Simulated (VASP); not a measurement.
Method: PBEsol GGA, VASP's PBE PAW potentials (set 64) (plane waves; VASP 6.6.1).

VASP input:

File POSCAR:
```
NbC
1
    0.0000000000     2.2574406958     2.2240795032
    2.2574406958     0.0000000000     2.2240795032
    2.2574406958     2.2574406958     0.0000000000
Nb C
1 1
Direct
  0.0000000000   0.0000000000   0.0000000000
  0.5000000000   0.5000000000   0.5000000000
```

KPOINTS:
```
Regular mesh
0
gamma
  14 14 14
```

**INCAR**
```
SYSTEM = NbC
PREC = Accurate
ENCUT = 600
EDIFF = 1E-7
NELM = 100
ALGO = Normal
LREAL = .FALSE.
LASPH = .TRUE.
ISMEAR = 1
SIGMA = 0.1
GGA = PS
LMAXMIX = 4
LWAVE = .FALSE.
LCHARG = .FALSE.
ISIF = 2
IBRION = 2
NSW = 30
EDIFFG = -0.01
```

POTCAR, in this order: Nb_sv C (PBE.64 set). Program: vasp_std.

**Question.** Predict the energy per atom (σ→0), pressure, band gap (on the k-mesh).

**Answer.** 
The energy per atom (σ→0) is -10.918 eV/atom, the band gap (on the k-mesh) is none (metal, semimetal or under 0.01 eV) and the pressure comes out as -89.5 kbar.

### OSZICAR
```
...
DAV:   9    -0.218352682397E+02    0.21929E-02   -0.24182E-02  8496   0.114E+00    0.303E-01
DAV:  10    -0.218353611169E+02   -0.92877E-04   -0.12636E-03  8192   0.461E-01    0.971E-02
DAV:  11    -0.218352807500E+02    0.80367E-04   -0.58713E-04  7740   0.183E-01    0.250E-02
DAV:  12    -0.218352808551E+02   -0.10510E-06   -0.32960E-05  8488   0.708E-02    0.700E-03
DAV:  13    -0.218352804987E+02    0.35641E-06   -0.29398E-06  7820   0.157E-02    0.383E-03
DAV:  14    -0.218352806354E+02   -0.13666E-06   -0.15076E-07  7032   0.856E-03    0.159E-03
DAV:  15    -0.218352805904E+02    0.44983E-07   -0.24504E-08  4748   0.307E-03
   1 F= -.21835281E+02 E0= -.21835230E+02  d E =-.218353E+02
```

The compound is NbC in the rock salt structure. This cell was strained or had an atom moved on purpose. The electron count is odd and the run is not spin-polarised, which forces a metal.
